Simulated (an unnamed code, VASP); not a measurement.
## BiAs in two plane-wave programs

Aim: how closely do two programs agree when they are given the same cell, functional and k mesh? The cell is generated by rule, not measured, and may not be a known phase. The cell is taken from a series of runs on this material, whose earlier steps may have relaxed, scaled, displaced or heated it; both programs get it as it stands.

Calculated with the unnamed code; plane waves, with VASP 6.6.1 beside it; PBEsol.

The structure was built from a prototype and need not be the compound's stable phase.

**1. The starting structure**

It takes space group Cmme (No. 67, orthorhombic). Conventional cell: a = 7.101 Å, b = 14.793 Å, c = 3.740 Å, α = 90.00°, β = 90.00°, γ = 90.00°. Nearest to Bi lie 8 As at 2.97 to 3.34 Å. Nearest to Bi lie 8 As at 3.03 to 3.40 Å. Nearest to As lie 8 Bi at 2.97 to 3.40 Å. Farther neighbours are not listed.

**2. The unnamed code: relaxation of cell and atoms, PBEsol**

The unnamed code runs on its default PAW (the set named soft_2) files.

The relaxed volume is the usual yardstick between codes: in a stiff, nearly cubic crystal its relative difference is about their pressure difference at one cell divided by the bulk modulus.

Contents of input.yaml:

```yaml
crystal:
  lattice:
    - [3.5506603529, -7.3964019022, 0.0]
    - [3.5506603529, 7.3964019022, 0.0]
    - [0.0, 0.0, 3.7400907122]
  atoms:
    - { symbol: Bi, position: [0.75, 0.75, 0.0] }
    - { symbol: Bi, position: [0.25, 0.25, 0.0] }
    - { symbol: Bi, position: [0.0, 0.5, 0.0] }
    - { symbol: Bi, position: [0.5, 0.0, 0.0] }
    - { symbol: As, position: [0.8787015405, 0.1212984595, 0.4166176466] }
    - { symbol: As, position: [0.3787015405, 0.6212984595, 0.5833823534] }
    - { symbol: As, position: [0.1212984595, 0.8787015405, 0.5833823534] }
    - { symbol: As, position: [0.6212984595, 0.3787015405, 0.4166176466] }
kpoints:
  mp_grid: { grid: [6, 6, 8] }
hamiltonian:
  xc: pbesol
scf:
  occupations: { method: methfessel_paxton, width: 0.15 }
output:
  forces: true
  stress: true
  eigenvalues: true
relax:
  adjacent_minimum: "off"
  f_tol: 0.001
  max_steps: 60
  cell: { stress_tol: 0.01 }
```

Launch:

```
dft run input.yaml --threads 4 --pin off --max-ram 7168MiB --backend cpu --events-out ev --progress --plain --runs-dir out
```

Numbers of over 12 decimals in the logs are rounded to 6 here.

Log:

```text
Engine: dft, aarch64-unknown-linux-gnu
Pseudopotentials: kind: paw
Pseudopotential: Bi, paw, valence charge 15, recommended cutoff 420 eV (normal), Bi.paw
Pseudopotential: As, paw, valence charge 15, recommended cutoff 420 eV (normal), As.paw
Functional definition: PBEsol
  exchange = pbesol_x
  correlation = pbesol_c
Crystal: 8 atoms, lattice volume = 196.445 Å³
Basis set: ecut = 420 eV, 3835 PW (Γ), exchange–correlation on 120×120×50 points (8 copies of the dense FFT grid, shifted against one another)
Bands: 72, of which v1, the nominal top of the filled ones, is band 60 counted from 1 (59 counted from 0)
Symmetry: 8 space group operations
Space group: Cmme (ITA 67), of the structure as read, at distance tolerance 5.8e-5 Å
k-points: 65 of 288
Non-local potential: Bi, projectors of the file, l = 0: 2, l = 1: 2, l = 2: 2, l = 3: 2
Non-local potential: As, projectors of the file, l = 0: 2, l = 1: 2, l = 2: 3, l = 3: 1
PAW form: soft (Blöchl's): semilocal exchange-correlation on the pseudo side does not see the compensation charge
PAW frozen core: Bi, regenerated for the run's functional, and the local potential with it (the file was generated under x = pbe(κ = 0.804, μ = 0.219515), c = pbe(β = 0.066725))
PAW frozen core: As, regenerated for the run's functional, and the local potential with it (the file was generated under x = pbe(κ = 0.804, μ = 0.219515), c = pbe(β = 0.066725))
PAW one-centre angular grid: Bi, 590 points (default); XC on 64 Gauss nodes
PAW one-centre angular grid: As, 590 points (default); XC on 64 Gauss nodes
Initial density: superposition of atomic densities (neutral atoms: chi_scale 0, normalization atom), corrected by the library's trained network
Initial wavefunctions: pseudopotential atomic-orbital guess
Functional: x = pbesol(κ = 0.804, μ = 0.123457), c = pbesol(β = 0.046)
SCF iter   1: F=—  HF=-68218.557786 eV  |F-HF|=—  |Δ(HF+E_count)|=         —  Δρ=3.08e-3  dr2=3.70e-2  ethr=1.77e-3  ⟨swp⟩=7.5  Hψ=17872  notcnv=0
preconditioner: auto → Kerker (q_TF=auto, 2.513 Å⁻¹)  [metal: Δε(μ)=0.020 eV  Ē_g=16.961 eV  σ=0.150 eV  W_gap=0.11  n_scr=56 (ndim 8)  ℏωp=23.7 eV  f_vac=0.000  D(μ)=4.12/eV (n_scr^D=28)]
SCF iter   2: F=—  HF=-68218.546773 eV  |F-HF|=—  |Δ(HF+E_count)|=   1.10e-2  S|Δr|=    0.00e0  Δρ=1.67e-3  dr2=8.61e-3  ethr=3.09e-5  ⟨swp⟩=2.1  Hψ=8966  notcnv=0
SCF iter   3: F=—  HF=-68218.544908 eV  |F-HF|=—  |Δ(HF+E_count)|=   1.87e-3  S|Δr|=    0.00e0  Δρ=5.17e-4  dr2=9.39e-4  ethr=7.18e-6  ⟨swp⟩=2.8  Hψ=8013  notcnv=0
SCF iter   4: F=—  HF=-68218.544700 eV  |F-HF|=—  |Δ(HF+E_count)|=   2.08e-4  S|Δr|=    0.00e0  Δρ=2.03e-4  dr2=6.23e-5  ethr=7.82e-7  ⟨swp⟩=2.7  Hψ=8384  notcnv=0
SCF iter   5: F=—  HF=-68218.544494 eV  |F-HF|=—  |Δ(HF+E_count)|=   2.06e-4  S|Δr|=    0.00e0  Δρ=5.88e-5  dr2=4.93e-6  ethr=5.19e-8  ⟨swp⟩=2.0  Hψ=7129  notcnv=0
SCF iter   6: F=—  HF=-68218.544491 eV  |F-HF|=—  |Δ(HF+E_count)|=   2.88e-6  S|Δr|=    0.00e0  Δρ=2.62e-5  dr2=1.18e-6  ethr=4.11e-9  ⟨swp⟩=2.0  Hψ=8324  notcnv=0
SCF iter   7: F=-68218.544491 eV  HF=-68218.544491 eV  |F-HF|=5.25e-8  |Δ(HF+E_count)|=   3.10e-8  S|Δr|=    0.00e0  Δρ=6.38e-6  dr2=7.04e-8  ethr=8.33e-11  ⟨swp⟩=8.4  Hψ=23728  notcnv=0
SCF 1 converged in 7 iterations: F = -68218.544491 eV  dr2 = 7.04e-8
  greatest PAW one-centre occupation: 0.999 electrons in one spin orbital (limit 2), on the As atom at site 7 (counted from 0), in its partial waves of l = 2
relax step   1: F+E_penalty+E_count = -68218.54449091 eV  Δ(F+E_penalty+E_count) = +0.000e0 eV  max|allowed force component| = 6.340e-4 eV/Å  Δτ_max = 0.0000 Å  P = -0.001 GPa  Ω = 196.445 Å³  (7 SCF iters, dr2 threshold 1.00e-7 eV, accepted)
[...]
relax step   2: F+E_penalty+E_count = -68218.54449926 eV  Δ(F+E_penalty+E_count) = -8.351e-6 eV  max|allowed force component| = 5.800e-4 eV/Å  Δτ_max = 0.0004 Å  P = +0.002 GPa  Ω = 196.442 Å³  energy of the carried Pulay correction = +7.760e-7 eV  (5 SCF iters, dr2 threshold 1.19e-9 eV, accepted)
[...]
relax step   3: F+E_penalty+E_count = -68218.54449990 eV  Δ(F+E_penalty+E_count) = -6.396e-7 eV  max|allowed force component| = 5.790e-4 eV/Å  Δτ_max = 0.0000 Å  P = +0.002 GPa  Ω = 196.442 Å³  stress off target by 8.02e-3 GPa  SCF on the basis re-selected at this cell (its energy is not comparable with the rows above)  (6 SCF iters)
basis re-selected at this cell: Δ(F+E_penalty+E_count) = -6.396e-7 eV, ΔP = -0.000 GPa vs the last step (what re-selecting the basis moved, of the pressure what is left beyond the Pulay correction that the steps carried, after the strain that the cell walked since its last selection, with what the two solves' SCF thresholds leave and, on support functions, any second-order correction that the steps lacked; it is no m [...]
SCF converged after 6 iterations
Stability not checked: this state was not tested for a lower state beside it, because cold or Methfessel-Paxton smearing, or corrected tetrahedra, fill the levels in a way that the test cannot read (fill_not_monotonic; see scf.lower_state_search)
Free energy (F): -68218.544500 eV
Harris-Foulkes:  -68218.544500 eV  (|F-HF|=0.00e0)
Internal energy: -68218.544662 eV  (E = F + TS)
E sigma→0 (E₀):  -68218.544541 eV
Entropy (-TS):   0.000162 eV (0.020 meV/atom)
Fermi energy:    12.102129 eV
--- Per-component energies (eV) ---
  E_band       = -1129.887103
  E_kinetic    = 1620.630569
  E_local      = -11724.075106  (includes V_loc(G=0)·N_el)
  E_nonlocal   = -423.860820
  E_hartree    = 5256.359856
  E_xc         = -918.462368
  E_vxc        = -896.481540  (∫ρ·V_xc dr)
  E_paw        = -49206.040583  (= ΣΔE_a)
  E_vpaw       = -218.818072  (= ΣTr[D̂ρ^β])
  E_aug_tail   = -0.001841  (compensation charges beyond the density's cutoff)
  E_ewald      = -12827.319093
  E_core_change = 4.224724  (= ΣΔE_core)
  E_smearing   = 0.000162  (= −TS)
  E_closure    = 0.000000  (closes the sum)
  Σ components = -68218.544500   (vs F -68218.544500, Δ=0.00e0)
--- Forces (eV/Å), atoms counted from 1 ---
  atom   1  Bi     0.00000000    -0.00000000    -0.00000000
  atom   2  Bi    -0.00000000     0.00000000     0.00000000
  atom   3  Bi     0.00000000     0.00000000     0.00000000
  atom   4  Bi     0.00000000     0.00000000     0.00000000
  atom   5  As     0.00000000     0.00040812    -0.00057898
  atom   6  As     0.00000000     0.00040812     0.00057898
  atom   7  As    -0.00000000    -0.00040812     0.00057898
  atom   8  As    -0.00000000    -0.00040812    -0.00057898
  max |Σ_I F_I| component: 1.08e-19 eV/Å
--- Stress (GPa, compression-positive) ---
        0.003708       0.000000       0.000000
        0.000000      -0.006599      -0.000000
        0.000000      -0.000000       0.008021
  P = ⅓ Tr σ = 0.0017 GPa (0.017 kbar)
--- Band table (eV; the first three rows and the last of 65) ---
  k-point 0: bands = [... 56 lower, 11.8169, 12.1430, 12.2331, 12.3112, 12.7925, 12.9100, 13.9666, 14.3712, ... 8 higher]
  k-point 1: bands = [... 56 lower, 10.5293, 11.4224, 11.4692, 11.6522, 12.7004, 13.4952, 13.7296, 13.9119, ... 8 higher]
  k-point 2: bands = [... 56 lower, 10.4617, 10.6795, 10.7306, 10.7447, 11.8236, 13.3339, 13.9926, 14.6549, ... 8 higher]
  k-point 64: bands = [... 56 lower, 9.4718, 9.6147, 9.6964, 9.7725, 12.9208, 13.1373, 13.6012, 14.4823, ... 8 higher]
--- Relaxed structure (2 steps of the walk, 2 accepted, 1 SCFs on fresh bases) ---
  F+E_penalty+E_count = -68218.54449990 eV   max|allowed force component| = 5.790e-4 eV/Å   (the final SCF, on the basis selected at the relaxed cell)
  cell:  # Å, volume = 196.4418 Å³
    - [3.550259, -7.399849, 0]
    - [3.550259, 7.399849, 0]
    - [1.0043211140009317e-19, 0, 3.738704]
  atoms:
    - { symbol: Bi, position: [0.75, 0.75, 0] }
    - { symbol: Bi, position: [0.25, 0.25, 0] }
    - { symbol: Bi, position: [0, 0.5, 0] }
    - { symbol: Bi, position: [0.5, 0, 0] }
    - { symbol: As, position: [0.878715, 0.121285, 0.416528] }
    - { symbol: As, position: [0.378715, 0.621285, 0.583472] }
    - { symbol: As, position: [0.121285, 0.878715, 0.583472] }
    - { symbol: As, position: [0.621285, 0.378715, 0.416528] }
```

It took 42 s on 4 threads of Arm Neoverse V2, shared host.

Reading the cycles: dr2 is the Hartree energy of the density residual (eV), the measure of convergence; HF is the Harris–Foulkes estimate of the energy, which meets the free energy F at convergence.

**3. VASP: relaxation of cell and atoms, PBEsol**

The same cell, functional, mesh and smearing now go to VASP, with its own data sets.

Lines of VASP's logs that name or quote its potential files are left out.

Contents of INCAR:

```
SYSTEM = BiAs
PREC = Accurate
ENCUT = 500
EDIFF = 1E-07
NELM = 120
ISMEAR = 1
SIGMA = 0.15
LREAL = .FALSE.
ALGO = Normal
GGA = PS
NBANDS = 49
LORBIT = 11
LWAVE = .FALSE.
LCHARG = .FALSE.
ISIF = 3
IBRION = 2
NSW = 80
EDIFFG = -0.005
LASPH = .TRUE.
GGA_COMPAT = .FALSE.
NELMIN = 4
KPAR = 2
```

Contents of POSCAR:

```
BiAs
1.0
    3.5506600000     -7.3964020000      0.0000000000
    3.5506600000      7.3964020000      0.0000000000
    0.0000000000      0.0000000000      3.7400910000
Bi As
4 4
Direct
    0.7500001408      0.7500001408      0.0000000000
    0.2500001408      0.2500001408      0.0000000000
    0.0000001408      0.5000001408      0.0000000000
    0.5000001408      0.0000001408      0.0000000000
    0.8787017041      0.1212985775      0.4166176705
    0.3787017041      0.6212985775      0.5833823295
    0.1212985775      0.8787017041      0.5833823295
    0.6212985775      0.3787017041      0.4166176705
```

Contents of KPOINTS:

```
Automatic mesh
0
Gamma
6 6 8
0 0 0
```

The projector-augmented-wave data sets are Bi_d and As (PBE family, release 64).

Launch:

```
mpirun -np 2 vasp_std
```

Log:

```text
[banner, memory and clock lines left out]
running    2 mpi-ranks, on    1 nodes
 distrk:  each k-point on    1 cores,    2 groups
 distr:  one band on    1 cores,    1 groups

 POSCAR found type information on POSCAR BiAs
 POSCAR found :  2 types and       8 ions
|                                                                             |
|               ----> ADVICE to this user running VASP <----                  |
|                                                                             |
|     You enforced a specific xc type in the INCAR file but a different       |
|     [... a line on the potential file left out ...]
|     I HOPE YOU KNOW WHAT YOU ARE DOING!                                     |
|                                                                             |

 LDA part: xc-table for (Slater+PW92), standard interpolation
 POSCAR, INCAR and KPOINTS ok, starting setup
 FFT: planning ... GRIDC
 FFT: planning ... GRID_SOFT
 FFT: planning ... GRID
 WAVECAR not read
 entering main loop
       N       E                     dE             d eps       ncg     rms          rms(c)
DAV:   1     0.882444524480E+03    0.88244E+03   -0.37579E+04  6370   0.178E+03
DAV:   2     0.806466948950E+02   -0.80180E+03   -0.78041E+03  6394   0.495E+02
DAV:   3    -0.297701703396E+02   -0.11042E+03   -0.10539E+03  7579   0.191E+02
DAV:   4    -0.363099355593E+02   -0.65398E+01   -0.63802E+01  7393   0.448E+01
DAV:   5    -0.366388389763E+02   -0.32890E+00   -0.32773E+00  8667   0.983E+00    0.413E+00
DAV:   6    -0.361052853657E+02    0.53355E+00   -0.11540E+00  8186   0.572E+00    0.213E+00
DAV:   7    -0.361091006155E+02   -0.38152E-02   -0.30635E-01  7815   0.225E+00    0.104E+00
DAV:   8    -0.361031217831E+02    0.59788E-02   -0.26859E-02  7825   0.101E+00    0.261E-01
DAV:   9    -0.361020716249E+02    0.10502E-02   -0.44583E-03  7727   0.352E-01    0.739E-02
DAV:  10    -0.361021165613E+02   -0.44936E-04   -0.92048E-04  8680   0.123E-01    0.411E-02
DAV:  11    -0.361021224499E+02   -0.58886E-05   -0.12893E-04  8239   0.101E-01    0.121E-02
DAV:  12    -0.361021138835E+02    0.85664E-05   -0.30814E-05  7976   0.541E-02    0.293E-03
DAV:  13    -0.361021137815E+02    0.10199E-06   -0.53306E-06  7588   0.139E-02    0.127E-03
DAV:  14    -0.361021135790E+02    0.20251E-06   -0.30886E-07  5735   0.454E-03    0.565E-04
DAV:  15    -0.361021134545E+02    0.12447E-06   -0.54790E-08  4132   0.191E-03    0.217E-04
DAV:  16    -0.361021133855E+02    0.69036E-07   -0.17057E-08  3992   0.102E-03
   1 F= -.36102113E+02 E0= -.36102129E+02  d E =-.361021E+02
[...]
2 F= -.36102144E+02 E0= -.36102186E+02  d E =-.309194E-04
[...]
3 F= -.36102158E+02 E0= -.36102190E+02  d E =-.446236E-04
[...]
4 F= -.36102158E+02 E0= -.36102191E+02  d E =-.445877E-04
 curvature:  -0.35 expect dE=-0.402E-05 dE for cont linesearch -0.134E-08
 trial: gam= 0.07466 g(F)=  0.524E-05 g(S)=  0.634E-05 ort = 0.749E-06 (trialstep = 0.934E+00)
 search vector abs. value=  0.125E-04
 bond charge predicted
       N       E                     dE             d eps       ncg     rms          rms(c)
DAV:   1    -0.361021840960E+02   -0.26028E-04   -0.84763E-04  6791   0.174E-01    0.205E-02
DAV:   2    -0.361021723345E+02    0.11762E-04   -0.42625E-05  7879   0.585E-02    0.120E-02
DAV:   3    -0.361021666858E+02    0.56487E-05   -0.16222E-05  8230   0.375E-02    0.252E-03
DAV:   4    -0.361021672077E+02   -0.52194E-06   -0.33795E-06  7259   0.154E-02    0.131E-03
DAV:   5    -0.361021673901E+02   -0.18241E-06   -0.10534E-07  3750   0.317E-03    0.304E-04
DAV:   6    -0.361021674034E+02   -0.13317E-07   -0.40587E-08  3495   0.176E-03
   5 F= -.36102167E+02 E0= -.36102208E+02  d E =-.943033E-05
 trial-energy change:   -0.000009  1 .order   -0.000009   -0.000011   -0.000008
 step:   3.5005(harm=  3.5005)  dis= 0.00098  next Energy=   -36.102178 (dE=-0.204E-04)
 reached required accuracy - stopping structural energy minimisation
```

(Continued in part 2 of 2.)

[Lines on the potential files, build, host, timing and source positions are cut from VASP's logs without a mark.]

[Logs are printed without paths, hosts, clocks, repeated set-up lines and the standing remarks that a program may print on its own settings, such as how far it seeks lower states.]

[Hosts, paths, dates, database ids (printed as entryN), source tags and the programs' standing remarks are cut or masked in the printed files.]

[VASP runs that did not converge can be left out without a line of their own.]
